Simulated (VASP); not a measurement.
All values below come from PBE GGA, VASP's PBE PAW potentials (set 64) (plane waves; VASP).

The input files of a VASP run:

### KPOINTS
```
Automatic mesh
0
Gamma
4 4 1
0 0 0
```

**INCAR**
```
SYSTEM = YP
PREC = Accurate
ENCUT = 300
EDIFF = 1E-6
NELM = 100
ALGO = Normal
LREAL = .FALSE.
LASPH = .TRUE.
ISMEAR = 0
SIGMA = 0.1
GGA = PE
LMAXMIX = 4
LWAVE = .FALSE.
LCHARG = .FALSE.
ISIF = 2
```

POSCAR:
```
YP
1
    4.3953620000     0.0000000000     0.0000000000
    0.0000000000     4.3953620000     0.0000000000
    0.0000000000     0.0000000000    16.6765770000
Y P
2 2
Direct
  0.5000000000   0.0000000000   0.5802500000
  0.0000000000   0.5000000000   0.4197500000
  0.0000000000   0.0000000000   0.5000000000
  0.5000000000   0.5000000000   0.5000000000
```

POTCAR, in this order: Y_sv P (PBE.64 set). Program: vasp_std.

What VASP printed:

OUTCAR:
```
 ion  position               nearest neighbor table
   1  0.500  0.000  0.580-   3 2.57   4 2.57   4 2.57   3 2.57   2 4.10   2 4.10   2 4.10   2 4.10
  LATTYP: Found a simple tetragonal cell.
 ALAT       =     4.3953620000
 C/A-ratio  =     3.7941304948
 Subroutine PRICEL returns:
 Original cell was already a primitive cell.
 Subroutine GETGRP returns: Found 16 space group operations
The static configuration has the point symmetry D_2d.
 The point group associated with its full space group is D_4h.
The dynamic configuration has the point symmetry D_2d.
 Subroutine INISYM returns: Found 16 space group operations
 Subroutine IBZKPT returns following result:
 Found      6 irreducible k-points:

 Following reciprocal coordinates:
            Coordinates               Weight
  0.000000  0.000000  0.000000      1.000000
  0.250000  0.000000  0.000000      4.000000
  0.500000  0.000000  0.000000      2.000000
  0.250000  0.250000  0.000000      4.000000
  0.500000  0.250000  0.000000      4.000000
  0.500000  0.500000  0.000000      1.000000
   k-points           NKPTS =      6   k-points in BZ     NKDIM =      6   number of bands    NBANDS=     20
   number of dos      NEDOS =    301   number of ions     NIONS =      4
   total plane-waves  NPLWV =  75264
   dimension x,y,z NGX =    28 NGY =   28 NGZ =   96
   dimension x,y,z NGXF=    56 NGYF=   56 NGZF=  192
   ions per type =               2   2
   PREC   = accura    normal or accurate (medium, high low for compatibility)
   ISTART =      0    job   : 0-new  1-cont  2-samecut
   ICHARG =      2    charge: 1-file 2-atom 10-const
   ISPIN  =      1    spin polarized calculation?
   LNONCOLLINEAR =      F non collinear calculations
   LSORBIT =      F    spin-orbit coupling
   INIWAV =      1    electr: 0-lowe 1-rand  2-diag
   ENCUT  =  300.0 eV  22.05 Ry    4.70 a.u.   6.21  6.21 23.55*2*pi/ulx,y,z
   NELM   =    100;   NELMIN=  2; NELMDL= -5     # of ELM steps
   EDIFF  = 0.1E-05   stopping-criterion for ELM
   LREAL  =      F    real-space projection
...
```

**OSZICAR**
```
       N       E                     dE             d eps       ncg     rms          rms(c)
DAV:   1     0.133351272917E+03    0.13335E+03   -0.11869E+04   320   0.852E+02
DAV:   2    -0.128697712018E+02   -0.14622E+03   -0.13945E+03   328   0.213E+02
DAV:   3    -0.297495394190E+02   -0.16880E+02   -0.16726E+02   400   0.558E+01
DAV:   4    -0.310540597304E+02   -0.13045E+01   -0.12994E+01   376   0.148E+01
DAV:   5    -0.310795665323E+02   -0.25507E-01   -0.25502E-01   340   0.219E+00    0.500E+01
DAV:   6    -0.247940072830E+02    0.62856E+01   -0.17009E+01   272   0.192E+01    0.273E+01
DAV:   7    -0.247773067897E+02    0.16700E-01   -0.94228E+00   344   0.116E+01    0.808E+00
DAV:   8    -0.242731889392E+02    0.50412E+00   -0.48955E+00   288   0.908E+00    0.501E+00
DAV:   9    -0.241815625529E+02    0.91626E-01   -0.31317E-01   316   0.279E+00    0.206E+00
DAV:  10    -0.241843914561E+02   -0.28289E-02   -0.39650E-02   308   0.106E+00    0.805E-01
DAV:  11    -0.241787747638E+02    0.56167E-02   -0.57847E-02   296   0.114E+00    0.314E-01
DAV:  12    -0.241788925350E+02   -0.11777E-03   -0.70865E-03   320   0.437E-01    0.216E-01
DAV:  13    -0.241793721830E+02   -0.47965E-03   -0.71190E-04   300   0.162E-01    0.107E-01
DAV:  14    -0.241797044523E+02   -0.33227E-03   -0.43189E-04   300   0.788E-02    0.723E-02
DAV:  15    -0.241798856424E+02   -0.18119E-03   -0.59936E-04   284   0.138E-01    0.370E-02
DAV:  16    -0.241798240122E+02    0.61630E-04   -0.90958E-05   316   0.493E-02    0.504E-02
DAV:  17    -0.241798478976E+02   -0.23885E-04   -0.91097E-05   336   0.558E-02    0.207E-02
DAV:  18    -0.241798743060E+02   -0.26408E-04   -0.84128E-06   280   0.184E-02    0.910E-03
DAV:  19    -0.241799469807E+02   -0.72675E-04   -0.28894E-05   248   0.169E-02    0.105E-02
DAV:  20    -0.241799608309E+02   -0.13850E-04   -0.97645E-06   228   0.131E-02    0.673E-03
DAV:  21    -0.241799635004E+02   -0.26695E-05   -0.34188E-06   216   0.793E-03    0.288E-03
DAV:  22    -0.241799638035E+02   -0.30305E-06   -0.37957E-07   208   0.284E-03
   1 F= -.24179964E+02 E0= -.24165653E+02  d E =-.286221E-01
```

**OUTCAR**
```
------------------------ aborting loop because EDIFF is reached ----------------------------------------
  FORCE on cell =-STRESS in cart. coord.  units (eV):
  Direction    XX          YY          ZZ          XY          YZ          ZX
  --------------------------------------------------------------------------------------
  Total        9.8680716      9.8680716      0.9285244      0.0000000      0.0000000      0.0000000
  in kB       49.0734582     49.0734582      4.6175082      0.0000000      0.0000000      0.0000000
  external PRESSURE =      34.2548082 kB  Pullay stress =       0.0000000 kB
  volume of cell :      322.18
      direct lattice vectors                 reciprocal lattice vectors
     4.395362000  0.000000000  0.000000000     0.227512546  0.000000000  0.000000000
     0.000000000  4.395362000  0.000000000     0.000000000  0.227512546  0.000000000
     0.000000000  0.000000000 16.676577000     0.000000000  0.000000000  0.059964344
 POSITION                                       TOTAL-FORCE (eV/Angst)
 -----------------------------------------------------------------------------------
      2.19768      0.00000      9.67658        -0.000000     -0.000000      0.395375
      0.00000      2.19768      6.99999         0.000000      0.000000     -0.395375
      0.00000      0.00000      8.33829         0.000000      0.000000      0.000000
      2.19768      2.19768      8.33829         0.000000     -0.000000      0.000000
 -----------------------------------------------------------------------------------
    total drift:                                0.000000     -0.000000      0.000000
  FREE ENERGIE OF THE ION-ELECTRON SYSTEM (eV)
  ---------------------------------------------------
  free  energy   TOTEN  =       -24.1799638035 eV

  energy  without entropy=      -24.1513417243  energy(sigma->0) =      -24.16565276
```
(Selected blocks of OUTCAR.)

**OUTCAR**
```
 val. band max:       -0.2785925367   @ k =   0.0000   0.0000   0.0000

 cond. band min:      -0.0327931259   @ k =   0.2500   0.0000   0.0000


 Fermi energy:        -0.0919123953

 k-point     1 :       0.0000    0.0000    0.0000
  band No.  band energies     occupation
      1     -43.0698      2.00000
      2     -43.0581      2.00000
      3     -23.4133      2.00000
      4     -23.2729      2.00000
      5     -23.1428      2.00000
      6     -23.1428      2.00000
      7     -23.0796      2.00000
      8     -23.0796      2.00000
      9     -11.3215      2.00000
     10      -9.0875      2.00000
     11      -4.5891      2.00000
     12      -4.1067      2.00000
     13      -4.1067      2.00000
     14      -3.0568      2.00000
     15      -0.7820      2.00000
     16      -0.5289      2.00000
     17      -0.2786      1.99171
     18      -0.2786      1.99171
     19       0.9615      0.00000
     20       1.0782      0.00000

 k-point     2 :       0.2500    0.0000    0.0000
  band No.  band energies     occupation
      1     -43.0670      2.00000
      2     -43.0588      2.00000
      3     -23.3983      2.00000
      4     -23.2986      2.00000
      5     -23.1621      2.00000
      6     -23.1314      2.00000
      7     -23.1174      2.00000
      8     -23.0867      2.00000
      9     -10.9794      2.00000
     10      -9.3908      2.00000
     11      -4.0852      2.00000
     12      -3.8561      2.00000
     13      -3.6484      2.00000
     14      -2.9637      2.00000
     15      -1.6887      2.00000
     16      -1.0793      2.00000
     17      -0.0328      0.40311
     18       0.1571      0.00043
     19       1.0443      0.00000
     20       1.1951      0.00000

 k-point     3 :       0.5000    0.0000    0.0000
  band No.  band energies     occupation
      1     -43.0619      2.00000
      2     -43.0619      2.00000
      3     -23.3569      2.00000
      4     -23.3569      2.00000
      5     -23.1647      2.00000
...
```

At this cut-off the stress carries a Pulay error, which pulls relaxed volumes low. The cell holds a wide vacuum, so values per volume refer to the whole cell.

The cell is a hypothetical sheet with vacuum, built from a generated structure, with its in-plane lattice scaled by 0.98 and the atoms not relaxed. The run is metallic, as the partial occupations show: the printed band edges are only the levels next to the Fermi energy on this k-mesh, and don't bound a gap.
